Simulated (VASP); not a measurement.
Consider the following.

```xyz
2
Lattice="0.0000 2.8140 2.8140 2.8140 0.0000 2.8140 2.8140 2.8140 0.0000" Properties=species:S:1:pos:R:3 pbc="T T T"
Mn     2.8140     2.8140     0.0000
Sb     2.8140     2.8140     2.8140
```
Starting moments (μB, in the order of the record's atoms Mn Sb): 4.1 -0.2.

The numbers are results of r2SCAN meta-GGA, VASP's PBE PAW potentials (set 64) (plane waves; VASP), not measurements. Numerical set-up: 400 eV cut-off, 13×13×13 Γ-centred mesh, tetrahedra with Blöchl corrections, potentials Mn_pv Sb.

### Question
Give the spin-up energies of bands 5 to 14 at the high-symmetry points, in eV from the Fermi level.

### Answer

```tsv
band	Γ	X	U	L	W
5	-3.89	-4.74	-4.75	-6.28	-4.50
6	-3.89	-4.21	-4.62	-4.38	-4.50
7	-3.89	-3.48	-3.97	-4.38	-4.40
8	-3.61	-3.48	-3.53	-3.55	-3.48
9	-3.61	-3.44	-3.31	-3.55	-2.69
10	1.35	-2.48	-2.98	-3.14	-2.69
11	1.35	-1.54	-2.46	2.58	-2.58
12	1.35	-1.54	-0.26	2.58	-2.27
13	5.17	0.77	2.69	4.31	5.70
14	8.31	4.92	7.14	4.91	6.59
```

### Question
Give the spin-down energies of bands 5 to 14 at the high-symmetry points, in eV from the Fermi level.

### Answer

| band | Γ | X | U | L | W |
|---|---|---|---|---|---|
| 5 | 0.66 | -4.79 | -4.29 | -5.72 | -3.78 |
| 6 | 0.66 | -1.62 | -3.85 | -1.80 | -3.78 |
| 7 | 0.98 | -1.62 | -1.82 | -1.80 | -3.05 |
| 8 | 0.98 | -0.09 | 0.90 | 1.74 | 1.19 |
| 9 | 0.98 | 1.02 | 1.68 | 1.74 | 1.73 |
| 10 | 1.12 | 1.46 | 1.94 | 1.95 | 1.73 |
| 11 | 1.12 | 2.08 | 1.98 | 4.55 | 1.86 |
| 12 | 1.12 | 2.08 | 2.14 | 4.55 | 2.08 |
| 13 | 6.63 | 3.08 | 4.54 | 4.71 | 7.12 |
| 14 | 8.97 | 6.67 | 7.99 | 5.79 | 7.79 |

It has no gap at this level: it comes out as a metal or semimetal.

The structure was generated: MnSb was put into the rock salt type (Fm-3m), which need not be its known phase. It was relaxed first, which changed the volume by -18 %.
